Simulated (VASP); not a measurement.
Cs2CdC: single point with PBE

Crystal: Cs2CdC.

```
Cs Cd C
1.0
     3.89564    0.00000    0.00000
     0.00000    3.89564    0.00000
     0.00000    0.00000    9.96307
Cs Cd C
2 1 1
Direct
  0.00000 0.00000 0.68318
  0.00000 0.00000 0.31682
  0.50000 0.50000 0.00000
  0.50000 0.50000 0.50000
```

The cell was built by a generator and needn't be a form met in nature.

The cell isn't the ideal one: species swapped into the Er2InAg type (P4/mmm, No. 123).

```
Program                : VASP 6.6.1
Task                   : single point
Functional             : PBE
Potentials or basis    : VASP PAW PBE potentials, release 64 (Cs_sv, Cd, C)
Cutoff                 : 520 eV
k mesh                 : 4 × 4 × 2
Occupations            : gaussian, width 0.1 eV
Spin                   : no spin polarisation
Dipole correction      : no
Further INCAR settings : ALGO = Fast; EDIFF = 1e-06; NBANDS = 25
```

```json
{
 "Pressure": "0.0 GPa",
 "Largest force": "0.048 eV/Å",
 "Band gap on the k mesh": "none (metal or under the smearing width)"
}
```

Forces in eV/Å, atoms in the order of the input:
```
Cs   0.000  0.000  0.048
Cs   0.000  0.000 -0.048
Cd   0.000  0.000  0.000
C    0.000  0.000  0.000
```

Stress tensor (GPa, compression positive):
```
-0.13  0.00  0.00
 0.00 -0.13  0.00
 0.00  0.00  0.37
```

Levels at points of the mesh, in eV from the Fermi level:
```tsv
k point	band 13	band 14	band 15	band 16	band 17	band 18	band 19	band 20	band 21	band 22
(0.00, 0.00, 0.00)	-8.31	-7.52	-4.22	-0.95	0.71	0.71	1.06	2.46	2.72	3.29
(0.50, 0.00, 0.00)	-8.19	-7.30	-2.77	-0.91	0.03	0.36	0.60	1.29	3.16	3.85
(0.50, 0.50, 0.00)	-8.34	-7.84	-1.23	-0.76	-0.70	-0.70	1.05	1.05	2.60	3.30
(0.00, 0.00, 0.50)	-8.32	-7.49	-4.20	-0.56	0.21	0.71	0.71	2.73	3.00	3.26
(0.50, 0.00, 0.50)	-8.19	-7.30	-2.77	-0.56	-0.33	0.40	0.60	1.10	3.50	3.89
(0.50, 0.50, 0.50)	-8.30	-7.84	-1.43	-0.62	-0.62	-0.32	0.84	0.84	1.59	4.55
```

Run time: 28 s on 1 thread of AMD EPYC 9R45 96-Core Processor (Zen 5), with other jobs on the host, peak memory 0.24 GiB.

Caveat: the k mesh is coarse (spacing up to 0.40 Å⁻¹), so the values aren't converged. The run has no spin-orbit coupling, so splittings on Cs are missing.
